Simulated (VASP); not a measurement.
Calculation: LDA (Ceperley-Alder, Perdew-Zunger), VASP's LDA PAW potentials (set 64) (plane waves; VASP 6.6.1).

Input for VASP

**INCAR**
```
ALGO = Normal
EDIFF = 1E-6
ENCUT = 180
ISIF = 2
ISMEAR = -1
LASPH = .TRUE.
LCHARG = .FALSE.
LMAXMIX = 4
LREAL = .FALSE.
LWAVE = .FALSE.
NELM = 100
PREC = Accurate
SIGMA = 0.272
SYSTEM = SnS
```

POSCAR:
```
SnS
1.0
 11.5708750000   0.0000000000   0.0000000000
  0.0000000000   4.0189830000   0.0000000000
  0.0000000000   0.0000000000   4.6039750000
Sn S
4 4
Cart
  7.1928030263   1.0047457500   1.7013529215
  4.3780719737   3.0142372500   2.9026220785
 10.1635094737   3.0142372500   4.0033404215
  1.4073655262   1.0047457500   0.6006345785
  4.0208790625   1.0047457500   0.0488021350
  7.5499959375   3.0142372500   4.5551728650
  1.7645584375   3.0142372500   2.3507896350
  9.8063165625   1.0047457500   2.2531853650
```

KPOINTS:
```
Automatic mesh
0
Gamma
1 1 1
0.5 0.5 0.5
```

POTCAR, in this order: Sn_d S (LDA.64 set). Program: vasp_std.

The run wrote:

File OSZICAR:
```
       N       E                     dE             d eps       ncg     rms          rms(c)
DAV:   1     0.494961301073E+03    0.49496E+03   -0.22522E+04   104   0.930E+02
DAV:   2    -0.386706240907E+01   -0.49883E+03   -0.48379E+03   112   0.307E+02
DAV:   3    -0.514889626309E+02   -0.47622E+02   -0.46981E+02   112   0.101E+02
DAV:   4    -0.529128687790E+02   -0.14239E+01   -0.14197E+01   112   0.177E+01
DAV:   5    -0.529492973614E+02   -0.36429E-01   -0.36425E-01   112   0.240E+00    0.169E+01
DAV:   6    -0.524829501917E+02    0.46635E+00   -0.72310E-01   120   0.573E+00    0.990E+00
DAV:   7    -0.524109008495E+02    0.72049E-01   -0.60841E-01   112   0.434E+00    0.884E-01
DAV:   8    -0.523998038768E+02    0.11097E-01   -0.69577E-02   104   0.158E+00    0.792E-01
DAV:   9    -0.523989262340E+02    0.87764E-03   -0.57472E-03   112   0.330E-01    0.295E-01
DAV:  10    -0.523986758457E+02    0.25039E-03   -0.18801E-03   104   0.247E-01    0.140E-01
DAV:  11    -0.523986711546E+02    0.46911E-05   -0.21824E-04   104   0.726E-02    0.104E-01
DAV:  12    -0.523986579298E+02    0.13225E-04   -0.56065E-05   120   0.390E-02    0.337E-02
DAV:  13    -0.523986578490E+02    0.80756E-07   -0.11016E-05    88   0.112E-02    0.224E-02
DAV:  14    -0.523986571175E+02    0.73156E-06   -0.25880E-06    72   0.704E-03
   1 F= -.52398657E+02 E0= -.52389584E+02  d E =-.181463E-01
```

OUTCAR:
```
------------------------ aborting loop because EDIFF is reached ----------------------------------------
  FORCE on cell =-STRESS in cart. coord.  units (eV):
  Direction    XX          YY          ZZ          XY          YZ          ZX
  --------------------------------------------------------------------------------------
  Total      -43.0437594    -66.0855753    -82.4358680      0.0000000      0.0000000      0.0000000
  in kB     -322.1109213   -494.5405755   -616.8953117      0.0000000      0.0000000      0.0000000
  external PRESSURE =    -477.8489362 kB  Pullay stress =       0.0000000 kB
  volume of cell :      214.10
      direct lattice vectors                 reciprocal lattice vectors
    11.570875000  0.000000000  0.000000000     0.086423888  0.000000000  0.000000000
     0.000000000  4.018983000  0.000000000     0.000000000  0.248819166  0.000000000
     0.000000000  0.000000000  4.603975000     0.000000000  0.000000000  0.217203612
  FREE ENERGIE OF THE ION-ELECTRON SYSTEM (eV)
  ---------------------------------------------------
  free  energy   TOTEN  =       -52.3986571175 eV

  energy  without entropy=      -52.3805108071  energy(sigma->0) =      -52.38958396
```
(Selected blocks of OUTCAR.)

**OUTCAR**
```
 val. band max:        3.1500240741   @ k =   0.5000   0.5000   0.5000

 cond. band min:       7.3068512566   @ k =   0.5000   0.5000   0.5000


 Fermi energy:         5.2277097476

 k-point     1 :       0.5000    0.5000    0.5000
  band No.  band energies     occupation
      1     -16.4004      2.00000
      2     -16.4004      2.00000
      3     -16.4004      2.00000
      4     -16.4004      2.00000
      5     -16.3704      2.00000
      6     -16.3704      2.00000
      7     -16.3704      2.00000
      8     -16.3704      2.00000
      9     -16.3456      2.00000
     10     -16.3456      2.00000
     11     -16.3456      2.00000
     12     -16.3456      2.00000
     13     -16.3134      2.00000
     14     -16.3134      2.00000
     15     -16.3134      2.00000
     16     -16.3134      2.00000
     17     -16.2668      2.00000
     18     -16.2668      2.00000
     19     -16.2668      2.00000
     20     -16.2668      2.00000
     21      -7.8233      2.00000
     22      -7.8233      2.00000
     23      -7.8233      2.00000
     24      -7.8233      2.00000
     25      -2.0162      2.00000
     26      -2.0162      2.00000
     27      -2.0162      2.00000
     28      -2.0162      2.00000
     29       0.5353      2.00000
     30       0.5353      2.00000
     31       0.5353      2.00000
     32       0.5353      2.00000
     33       1.0702      2.00000
     34       1.0702      2.00000
     35       1.0702      2.00000
     36       1.0702      2.00000
     37       3.1500      1.99904
     38       3.1500      1.99904
     39       3.1500      1.99904
     40       3.1500      1.99904
     41       7.3069      0.00096
     42       7.3069      0.00096
     43       7.3069      0.00096
     44       7.3069      0.00096
     45       8.7026      0.00001
     46       8.7026      0.00001
     47       8.7026      0.00001
     48       8.7026      0.00001
```

At this cut-off the stress carries a Pulay error, which pulls relaxed volumes low. Unless said otherwise, spin-orbit coupling is left out, though it shifts the bands of the heavy elements here.

The structure comes from a computed database's SnS entry; how it stands against other phases isn't given here. The cell was not relaxed at this level. The k-mesh is coarse (spacing up to 1.56 per Å, 2π included), so the numbers may not be converged in it. The run is one of a series of settings (ENCUT = 180, SIGMA = 0.272, KPOINTS 1×1×1 Γ-centred mesh shifted by (0.5, 0.5, 0.5) against the base run), some of them coarse on purpose.
